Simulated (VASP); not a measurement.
# BIr (Pm-3m) in VASP: a series of runs

Aim: see how the results for BIr move with the level of theory and the settings. Levels: PBEsol, PBE. Tasks: vibrations by perturbation theory, elastic constants.

Everything below comes from runs of VASP 6.6.1. Logs are shortened: lines on timing, memory, paths and dates and some standing lists are left out, and cuts for length are marked.

## (1) The cell of the first run

It takes space group Pm-3m (No. 221, cubic). Conventional cell: a = 2.736 Å, b = 2.736 Å, c = 2.736 Å, α = 90.00°, β = 90.00°, γ = 90.00°. B (site symmetry m-3m) has 8 Ir at 2.37 Å and 6 B at 2.74 Å within 3.1 Å. Ir (site symmetry m-3m) has 8 B at 2.37 Å and 6 Ir at 2.74 Å within 3.1 Å.

## (2) Vibrations by perturbation theory, PBEsol

INCAR

```
SYSTEM = BIr
ALGO = Normal
EDIFF = 1E-8
ENCUT = 500
GGA = PS
GGA_COMPAT = .FALSE.
IBRION = 8
ISIF = 2
ISMEAR = -1
LASPH = .TRUE.
LCHARG = .FALSE.
LREAL = .FALSE.
LWAVE = .FALSE.
NBANDS = 13
NELM = 120
NSW = 1
PREC = Accurate
SIGMA = 0.05
```

KPOINTS

```
k-points
0
G
  10 10 10
  0 0 0
```

POSCAR

```
BIr
1.0
    2.7359300000      0.0000000000      0.0000000000
    0.0000000000      2.7359300000      0.0000000000
    0.0000000000      0.0000000000      2.7359300000
B Ir
1 1
Direct
    0.5000000000      0.5000000000      0.5000000000
    0.0000000000      0.0000000000      0.0000000000
```

Potentials or basis: VASP PAW PBE potentials, release 64 (B, Ir).

Started as:

```sh
cat potpaw_PBE.64/B/POTCAR potpaw_PBE.64/Ir/POTCAR > POTCAR
mpirun -np 1 vasp_std > vasp.out
```

OUTCAR:

```text
SYSTEM = BIr
   EDIFF = 1E-8
   ENCUT = 500
   GGA = PS
   IBRION = 8
   ISIF = 2
   ISMEAR = -1
   LASPH = .TRUE.
   LREAL = .FALSE.
   NELM = 120
   NSW = 1
   PREC = Accurate

 ion  position               nearest neighbor table
   1  0.500  0.500  0.500-   2 2.37   2 2.37   2 2.37   2 2.37   2 2.37   2 2.37   2 2.37   2 2.37

   2  0.000  0.000  0.000-   1 2.37   1 2.37   1 2.37   1 2.37   1 2.37   1 2.37   1 2.37   1 2.37

  LATTYP: Found a simple cubic cell.
 ALAT       =     2.7359300000

  Lattice vectors:

 A1 = (   2.7359300000,   0.0000000000,   0.0000000000)
 A2 = (   0.0000000000,   2.7359300000,   0.0000000000)
 A3 = (   0.0000000000,   0.0000000000,   2.7359300000)

Analysis of symmetry for initial positions (statically):
=====================================================================
 Subroutine PRICEL returns:
 Original cell was already a primitive cell.

 Routine SETGRP: Setting up the symmetry group for a
 simple cubic supercell.

 Subroutine GETGRP returns: Found 48 space group operations
 (whereof 48 operations were pure point group operations)
 out of a pool of 48 trial point group operations.

The static configuration has the point symmetry O_h .

Analysis of symmetry for dynamics (positions and initial velocities):
=====================================================================
 Subroutine PRICEL returns:
 Original cell was already a primitive cell.

 Routine SETGRP: Setting up the symmetry group for a
 simple cubic supercell.

 Subroutine GETGRP returns: Found 48 space group operations
 (whereof 48 operations were pure point group operations)
 out of a pool of 48 trial point group operations.

The dynamic configuration has the point symmetry O_h .

 Subroutine INISYM returns: Found 48 space group operations
 (whereof 48 operations are pure point group operations),
 and found     1 'primitive' translations

[... 546 lines left out ...]

 VOLUME and BASIS-vectors are now :
 -----------------------------------------------------------------------------
  energy-cutoff  :      500.00
  volume of cell :       20.48
      direct lattice vectors                 reciprocal lattice vectors
     2.735930000  0.000000000  0.000000000     0.365506427  0.000000000  0.000000000
     0.000000000  2.735930000  0.000000000     0.000000000  0.365506427  0.000000000
     0.000000000  0.000000000  2.735930000     0.000000000  0.000000000  0.365506427

 POSITION                                       TOTAL-FORCE (eV/Angst)
 -----------------------------------------------------------------------------------
      1.36797      1.36797      1.36797         0.000000      0.000000      0.000000
      0.00000      0.00000      0.00000         0.000000      0.000000      0.000000
 -----------------------------------------------------------------------------------
    total drift:                                0.000000      0.000000      0.000000

  FREE ENERGIE OF THE ION-ELECTRON SYSTEM (eV)
  ---------------------------------------------------
  free  energy   TOTEN  =       -16.6663433510 eV

  energy  without entropy=      -16.6631675310  energy(sigma->0) =      -16.66475544

[... ionic steps 2 to 3 ...]

--------------------------------------- Ionic step        4  -------------------------------------------

------------------------ aborting loop because EDIFF is reached ----------------------------------------

[... ionic steps 5 to 6 ...]

--------------------------------------- Ionic step        7  -------------------------------------------

 Free energy of the ion-electron system (eV)
  ---------------------------------------------------
  ---------------------------------------------------
  free energy    TOTEN  =        -0.18279115 eV

  energy without entropy =       -0.18279115

------------------------ aborting loop because EDIFF is reached ----------------------------------------

 INTERNAL STRAIN TENSOR  FOR ION    2  DIRECTION 1   (eV/Angst):
 -----------------------------------------------------------------------------
     0.04080  0.00000  0.00000
     0.00000  0.00219 -0.00000
     0.00000 -0.00000  0.00219

 INTERNAL STRAIN TENSOR FOR ION    2 for displacements in x,y,z  (eV/Angst):
          X           Y           Z          XY          YZ          ZX
  --------------------------------------------------------------------------------
  x     0.00000     0.00000     0.00000     0.00000     0.00000     0.00000
  y     0.00000     0.00000     0.00000     0.00000     0.00000     0.00000
  z     0.00000     0.00000     0.00000     0.00000     0.00000     0.00000

 SECOND DERIVATIVES (NOT SYMMETRIZED)
 ------------------------------------
               1X          1Y          1Z          2X          2Y          2Z
  1X     2.303380   -0.000000   -0.000000   -2.303380    0.000000    0.000000
  1Y     0.000000    2.303380   -0.000000   -0.000000   -2.303380    0.000000
  1Z     0.000000    0.000000    2.303380   -0.000000   -0.000000   -2.303380
  2X    -2.303978    0.000000    0.000000    2.303978   -0.000000   -0.000000
  2Y     0.000000   -2.303978    0.000000   -0.000000    2.303978   -0.000000
  2Z    -0.000000    0.000000   -2.303978    0.000000   -0.000000    2.303978

 Eigenvectors and eigenvalues of the dynamical matrix
 ----------------------------------------------------

   1 f  =    0.000216 THz     0.001358 2PiTHz    0.007210 cm-1     0.000894 meV
             X         Y         Z           dx          dy          dz
      1.367965  1.367965  1.367965     0.000000    0.222129    0.062610
      0.000000  0.000000  0.000000     0.000000    0.936515    0.263968
[... 21 lines left out ...]
   6 f/i=    7.416269 THz    46.597790 2PiTHz  247.380095 cm-1    30.671209 meV
             X         Y         Z           dx          dy          dz
      1.367965  1.367965  1.367965     0.000000   -0.973005   -0.000000
      0.000000  0.000000  0.000000     0.000000    0.230784    0.000000

--------------------------------------------------------------------------------------------------------

 ELASTIC MODULI CONTR FROM IONIC RELAXATION (kBar)
 Direction    XX          YY          ZZ          XY          YZ          ZX
 --------------------------------------------------------------------------------
 XX           0.0000      0.0000      0.0000      0.0000      0.0000      0.0000
 YY           0.0000      0.0000      0.0000      0.0000      0.0000      0.0000
 ZZ           0.0000      0.0000      0.0000      0.0000      0.0000      0.0000
 XY           0.0000      0.0000      0.0000      0.0000      0.0000      0.0000
 YZ           0.0000      0.0000      0.0000      0.0000      0.0000      0.0000
 ZX           0.0000      0.0000      0.0000      0.0000      0.0000      0.0000
 --------------------------------------------------------------------------------
```

stdout:

```text
POSCAR found type information on POSCAR B Ir
 POSCAR found :  2 types and       2 ions
 scaLAPACK will be used
 -----------------------------------------------------------------------------
|                                                                             |
|                                                                             |
|     You enforced a specific xc type in the INCAR file but a different       |
|     I HOPE YOU KNOW WHAT YOU ARE DOING!                                     |
|                                                                             |
 -----------------------------------------------------------------------------

 LDA part: xc-table for (Slater+PW92), standard interpolation
 POSCAR, INCAR and KPOINTS ok, starting setup
 FFT: planning ... GRIDC
 FFT: planning ... GRID_SOFT
 FFT: planning ... GRID
 WAVECAR not read
 entering main loop
 Linear response reoptimize wavefunctions to high precision
 Linear response DOF=           2
 Linear response progress:
 first order change of Fermi-energy  -0.28269E-03
 force on displaced ion       1 direction 1 :   2.303  -0.000  -0.000
 Linear response progress:
 first order change of Fermi-energy   0.75633E-03
 force on displaced ion       2 direction 1 :   2.304   0.000  -0.000
 Linear response finished
```

Run time: 84 s. Hardware: 1 thread of Intel Xeon (Emerald Rapids), shared host; peak memory 0.2 GiB.

Results:

```yaml
Highest_phonon_frequency_at_Γ: 0 cm⁻¹
Most_unstable_mode: 247i cm⁻¹
```

Phonon frequencies in cm⁻¹ (negative: imaginary):
| q point | frequencies |
| --- | --- |
| (0.000, 0.000, 0.000) | -247 -247 -247 0 0 0 |

Caveat: the cell stands under pressure or tension, which shifts response properties; some modes are imaginary; the PAW data sets were made with another functional, which shifts forces and pressure a little; spin-orbit coupling is left out, which moves the levels of the heavy elements.

## (3) Elastic constants, PBE

INCAR

```
SYSTEM = BIr
ALGO = Normal
EDIFF = 1E-8
ENCUT = 500
GGA = PE
GGA_COMPAT = .False.
IBRION = 6
ISIF = 3
ISMEAR = -1
LASPH = .True.
LCHARG = .False.
LREAL = .False.
LWAVE = .False.
NELM = 120
NFREE = 2
NSW = 1
POTIM = 0.015
PREC = Accurate
SIGMA = 0.05
```

KPOINTS

```
k-points
0
Gamma
  8 8 8
  0 0 0
```

POSCAR is that of step 2.

Potentials or basis: VASP PAW PBE potentials, release 64 (B, Ir).

Started as:

```sh
cat potpaw_PBE.64/B/POTCAR potpaw_PBE.64/Ir/POTCAR > POTCAR
mpirun -np 1 vasp_std > vasp.out
```

OUTCAR:

```text
SYSTEM = BIr
   EDIFF = 1E-8
   ENCUT = 500
   GGA = PE
   IBRION = 6
   ISIF = 3
   ISMEAR = -1
   LASPH = .True.
   LREAL = .False.
   NELM = 120
   NFREE = 2
   NSW = 1
   POTIM = 0.015
   PREC = Accurate

 ion  position               nearest neighbor table
   1  0.500  0.500  0.500-   2 2.37   2 2.37   2 2.37   2 2.37   2 2.37   2 2.37   2 2.37   2 2.37

   2  0.000  0.000  0.000-   1 2.37   1 2.37   1 2.37   1 2.37   1 2.37   1 2.37   1 2.37   1 2.37

  LATTYP: Found a simple cubic cell.
 ALAT       =     2.7359300000

  Lattice vectors:

 A1 = (   2.7359300000,   0.0000000000,   0.0000000000)
 A2 = (   0.0000000000,   2.7359300000,   0.0000000000)
 A3 = (   0.0000000000,   0.0000000000,   2.7359300000)

Analysis of symmetry for initial positions (statically):
=====================================================================
 Subroutine PRICEL returns:
 Original cell was already a primitive cell.

 Routine SETGRP: Setting up the symmetry group for a
 simple cubic supercell.

 Subroutine GETGRP returns: Found 48 space group operations
 (whereof 48 operations were pure point group operations)
 out of a pool of 48 trial point group operations.

The static configuration has the point symmetry O_h .

Analysis of symmetry for dynamics (positions and initial velocities):
=====================================================================
 Subroutine PRICEL returns:
 Original cell was already a primitive cell.

 Routine SETGRP: Setting up the symmetry group for a
 simple cubic supercell.

 Subroutine GETGRP returns: Found 48 space group operations
 (whereof 48 operations were pure point group operations)
 out of a pool of 48 trial point group operations.

The dynamic configuration has the point symmetry O_h .

 Subroutine INISYM returns: Found 48 space group operations
 (whereof 48 operations are pure point group operations),
 and found     1 'primitive' translations

----------------------------------------------------------------------------------------

                                     Primitive cell

  volume of cell :      20.4793

  direct lattice vectors                    reciprocal lattice vectors
     2.735930000  0.000000000  0.000000000     0.365506427  0.000000000  0.000000000
     0.000000000  2.735930000  0.000000000     0.000000000  0.365506427  0.000000000
     0.000000000  0.000000000  2.735930000     0.000000000  0.000000000  0.365506427

  length of vectors
     2.735930000  2.735930000  2.735930000     0.365506427  0.365506427  0.365506427

[... 238 lines left out ...]

 number of electron      11.9999998 magnetization

------------------------ aborting loop because EDIFF is reached ----------------------------------------
[... 67 lines left out ...]
--------------------------------------- Ionic step       17  -------------------------------------------

 number of electron      11.9999999 magnetization

 Free energy of the ion-electron system (eV)
  ---------------------------------------------------
  ext. energy  EPLUGINS =         0.00000000
  ---------------------------------------------------
  free energy    TOTEN  =       -15.25713259 eV

  energy without entropy =      -15.25645218  energy(sigma->0) =      -15.25679238

 E-fermi :  10.8035     XC(G=0): -13.6021

 val. band max:       10.6117160566   @ k =   0.2500   0.0000   0.0000
 cond. band min:      11.0357147049   @ k =   0.0000   0.3750   0.0000
 fundamental gap:      0.4239986483
 Fermi energy:        10.8034769519

 k-point     1 :       0.0000    0.0000    0.0000
  band No.  band energies     occupation
      1      -3.6884      2.00000
      2       3.6941      2.00000
      3       3.6946      2.00000
      4       9.3615      2.00000
      5       9.3615      2.00000
      6       9.3622      2.00000
      7      12.1698      0.00000
      8      12.1698      0.00000
      9      12.1713      0.00000
     10      20.7248      0.00000
[... 287 lines left out ...]
 k-point    24 :       0.5000    0.3750    0.1250
  band No.  band energies     occupation
      1       0.5366      2.00000
      2       3.7149      2.00000
      3       4.6369      2.00000
      4       5.7758      2.00000
      5       8.3722      2.00000
      6       8.7778      2.00000
      7      11.5152      0.00000
      8      12.8182      0.00000
      9      16.2513      0.00000
     10      16.8116      0.00000

 [... further k-points ...]
[... 5 lines left out ...]
  --------------------------------------------------------------------------------------
  -------------------------------------------------------------------------------------
  Total        0.0629852      0.0615826      0.0615826      0.0000000     -0.0000000      0.0000000
  in kB        4.9275873      4.8178522      4.8178522      0.0000000     -0.0000000      0.0000000
  external PRESSURE =       4.8544306 kB  Pullay stress =       0.0000000 kB
[... 17 lines left out ...]
  FREE ENERGIE OF THE ION-ELECTRON SYSTEM (eV)
  ---------------------------------------------------
  free  energy   TOTEN  =       -15.2571325851 eV

  energy  without entropy=      -15.2564521812  energy(sigma->0) =      -15.25679238

 INTERNAL STRAIN TENSORS FROM STRAINED CELLS
 ============================================

 INTERNAL STRAIN TENSOR FOR ION    1 for displacements in x,y,z  (eV/Angst):
          X           Y           Z          XY          YZ          ZX
  --------------------------------------------------------------------------------
  x     0.00000     0.00000     0.00000     0.00000     0.00000    -0.00000
  y     0.00000     0.00000     0.00000     0.00000     0.00000     0.00000
  z     0.00000     0.00000     0.00000     0.00000     0.00000     0.00000

 INTERNAL STRAIN TENSORS FROM DISPLACED ATOMS
 ============================================

 INTERNAL STRAIN TENSOR FOR ION    1 for displacements in x,y,z  (eV/Angst):
          X           Y           Z          XY          YZ          ZX
  --------------------------------------------------------------------------------
  x     0.00000     0.00000     0.00000     0.00000     0.00000     0.00000
  y     0.00000     0.00000     0.00000     0.00000     0.00000     0.00000
  z     0.00000     0.00000     0.00000     0.00000     0.00000     0.00000

 INTERNAL STRAIN TENSOR FOR ION    2 for displacements in x,y,z  (eV/Angst):
          X           Y           Z          XY          YZ          ZX
  --------------------------------------------------------------------------------
  x     0.00000     0.00000     0.00000     0.00000     0.00000     0.00000
  y     0.00000     0.00000     0.00000     0.00000     0.00000     0.00000
  z     0.00000     0.00000     0.00000     0.00000     0.00000     0.00000

 Eigenvectors and eigenvalues of the dynamical matrix
 ----------------------------------------------------

   1 f  =    0.000275 THz     0.001731 2PiTHz    0.009189 cm-1     0.001139 meV
             X         Y         Z           dx          dy          dz
      1.367965  1.367965  1.367965     0.163190    0.163193   -0.000000
      0.000000  0.000000  0.000000     0.688012    0.688024    0.000000
[... 21 lines left out ...]
   6 f/i=    8.332879 THz    52.357025 2PiTHz  277.954938 cm-1    34.462005 meV
             X         Y         Z           dx          dy          dz
      1.367965  1.367965  1.367965    -0.973004    0.000006    0.000000
      0.000000  0.000000  0.000000     0.230788   -0.000001    0.000000

--------------------------------------------------------------------------------------------------------

 ELASTIC MODULI CONTR FROM IONIC RELAXATION (kBar)
 Direction    XX          YY          ZZ          XY          YZ          ZX
 --------------------------------------------------------------------------------
 XX           0.0000      0.0000      0.0000      0.0000      0.0000      0.0000
 YY           0.0000      0.0000      0.0000      0.0000      0.0000      0.0000
 ZZ           0.0000      0.0000      0.0000      0.0000      0.0000      0.0000
 XY           0.0000      0.0000      0.0000      0.0000      0.0000      0.0000
 YZ           0.0000      0.0000      0.0000      0.0000      0.0000      0.0000
 ZX           0.0000      0.0000      0.0000      0.0000      0.0000      0.0000
 --------------------------------------------------------------------------------

 TOTAL ELASTIC MODULI (kBar)
 Direction    XX          YY          ZZ          XY          YZ          ZX
 --------------------------------------------------------------------------------
 XX        7831.7361   1274.3526   1274.3526      0.0000      0.0000      0.0000
 YY        1274.3526   7831.7361   1274.3526     -0.0000      0.0000     -0.0000
 ZZ        1274.3526   1274.3526   7831.7361     -0.0000     -0.0000     -0.0000
 XY           0.0000     -0.0000     -0.0000    -38.4628      0.0000      0.0000
 YZ           0.0000      0.0000     -0.0000      0.0000    -38.4628      0.0000
 ZX           0.0000     -0.0000     -0.0000      0.0000      0.0000    -38.4628
 --------------------------------------------------------------------------------
```

Wall time 2.5 min (1 thread of Intel Xeon 8481C, shared host); peak memory 0.2 GiB.

What came out:

```
Elastic constants C11, C12, C44 : 783, 127, -4 GPa
Voigt bulk modulus              : 346 GPa
Highest phonon frequency at Γ   : 0 cm⁻¹
Most unstable mode              : 278i cm⁻¹
```

Phonon frequencies in cm⁻¹ (negative: imaginary):
```
              q point           frequencies
(0.000, 0.000, 0.000)  -278 -278 -278 0 0 0
```

Elastic tensor in Voigt notation (GPa, in the Cartesian axes of the cell as first typed):
```
783 127 127   0   0   0
127 783 127   0   0   0
127 127 783   0   0   0
  0   0   0  -4   0   0
  0   0   0   0  -4   0
  0   0   0   0   0  -4
```

Clamped-ion elastic tensor (GPa):
```
783 127 127   0   0   0
127 783 127   0   0   0
127 127 783   0   0   0
  0   0   0  -4   0   0
  0   0   0   0  -4   0
  0   0   0   0   0  -4
```

Caveat: some modes are imaginary; the elastic tensor has a negative eigenvalue, so either the cell is unstable as it stands or the mesh is too thin; spin-orbit coupling is left out, which moves the levels of the heavy elements.
